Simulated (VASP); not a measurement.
All values below come from PBE GGA, VASP's PBE PAW potentials (set 64) (plane waves; VASP 6.6.1).

VASP input:

File POSCAR:
```
MoSe2
14.0405940
  0.1182322913  -0.2047843664   0.0000000000
  0.1182322913   0.2047843664   0.0000000000
  0.0000000000   0.0000000000   1.0000000148
Mo Se
2 4
Cartesian
  0.1182322913   0.0682615920   0.2500000037
  0.1182322913  -0.0682615920   0.7500000111
  0.1182322913   0.0682615920   0.8690253377
  0.1182322913  -0.0682615920   0.3690253303
  0.1182322913  -0.0682615920   0.1309746771
  0.1182322913   0.0682615920   0.6309746846
```

KPOINTS:
```
k-points along high-symmetry lines
10
Line-mode
Reciprocal
  0.000000   0.000000   0.000000 ! GAMMA
 -0.000000   0.500000   0.000000 ! M

 -0.000000   0.500000   0.000000 ! M
 -0.333333   0.666667   0.000000 ! K

 -0.333333   0.666667   0.000000 ! K
  0.000000   0.000000   0.000000 ! GAMMA

  0.000000   0.000000   0.000000 ! GAMMA
  0.000000   0.000000   0.500000 ! A

  0.000000   0.000000   0.500000 ! A
 -0.000000   0.500000   0.500000 ! L

 -0.000000   0.500000   0.500000 ! L
 -0.333333   0.666667   0.500000 ! H

 -0.333333   0.666667   0.500000 ! H
  0.000000   0.000000   0.500000 ! A

 -0.000000   0.500000   0.500000 ! L
 -0.000000   0.500000   0.000000 ! M

 -0.333333   0.666667   0.500000 ! H
 -0.333333   0.666667   0.000000 ! K
```

INCAR:
```
ALGO = Normal
EDIFF = 1E-7
ENCUT = 400
GGA = PE
ICHARG = 11
ISMEAR = 0
LASPH = .TRUE.
LCHARG = .FALSE.
LMAXMIX = 4
LORBIT = 11
LREAL = .FALSE.
LWAVE = .FALSE.
NELM = 100
PREC = Accurate
SIGMA = 0.05
SYSTEM = MoSe2
```

POTCAR, in this order: Mo_sv Se (PBE.64 set). Program: vasp_std. Read from the step before: CHGCAR.

Output

File OSZICAR:
```
       N       E                     dE             d eps       ncg     rms          rms(c)
DAV:   1     0.363157486466E+03    0.36316E+03   -0.26013E+04  6852   0.126E+03
DAV:   2    -0.183841493196E+02   -0.38154E+03   -0.37203E+03  7045   0.335E+02
DAV:   3    -0.386043660872E+02   -0.20220E+02   -0.19952E+02  7080   0.646E+01
DAV:   4    -0.391215879278E+02   -0.51722E+00   -0.51581E+00  6909   0.977E+00
DAV:   5    -0.391369793070E+02   -0.15391E-01   -0.15383E-01  7679   0.143E+00
DAV:   6    -0.391372592359E+02   -0.27993E-03   -0.27982E-03  7059   0.187E-01
DAV:   7    -0.391372670951E+02   -0.78592E-05   -0.78574E-05  7707   0.243E-02
DAV:   8    -0.391372672506E+02   -0.15554E-06   -0.15549E-06  5855   0.335E-03
DAV:   9    -0.391372672549E+02   -0.42946E-08   -0.43441E-08  4740   0.680E-04
   1 F= -.39137267E+02 E0= -.39137267E+02  d E =-.193529E-17
```

**OUTCAR**
```
 val. band max:        5.0996971565   @ k =   0.0000   0.0000   0.0000

 cond. band min:       6.2843698251   @ k =  -0.1852   0.3704   0.0000



 k-point     1 :       0.0000    0.0000    0.0000
  band No.  band energies     occupation
      1     -55.8808      2.00000
      2     -55.8808      2.00000
      3     -30.0270      2.00000
      4     -30.0263      2.00000
      5     -29.8663      2.00000
      6     -29.8663      2.00000
      7     -29.8662      2.00000
      8     -29.8662      2.00000
      9      -9.2500      2.00000
     10      -9.1519      2.00000
     11      -8.2842      2.00000
     12      -8.1328      2.00000
     13      -0.6988      2.00000
     14      -0.1401      2.00000
     15       2.4449      2.00000
     16       2.8327      2.00000
     17       2.8327      2.00000
     18       2.8374      2.00000
     19       2.8374      2.00000
     20       3.8007      2.00000
     21       3.8008      2.00000
     22       3.8145      2.00000
     23       3.8145      2.00000
     24       3.9491      2.00000
     25       4.3933      2.00000
     26       5.0997      2.00000
     27       7.7679      0.00000
     28       7.7711      0.00000
     29       7.7926      0.00000
     30       7.8078      0.00000
     31       7.9870      0.00000

 k-point     2 :       0.0000    0.0556    0.0000
  band No.  band energies     occupation
      1     -55.8801      2.00000
      2     -55.8801      2.00000
      3     -30.0256      2.00000
      4     -30.0250      2.00000
      5     -29.8738      2.00000
      6     -29.8735      2.00000
      7     -29.8682      2.00000
      8     -29.8678      2.00000
      9      -9.2086      2.00000
     10      -9.1109      2.00000
     11      -8.2607      2.00000
     12      -8.1111      2.00000
     13      -0.6470      2.00000
     14      -0.0887      2.00000
     15       2.3767      2.00000
     16       2.7204      2.00000
     17       2.7268      2.00000
     18       2.8739      2.00000
...
```

The density is held fixed in this step, so its total energy and stress have no physical meaning. Without a dispersion term in the relaxation, distances and binding between the weakly bound layers, chains or molecules are unreliable, and so is what depends on them.

The compound is MoSe2 in the 2H layered structure. It was relaxed first, which changed the volume by +11 %.
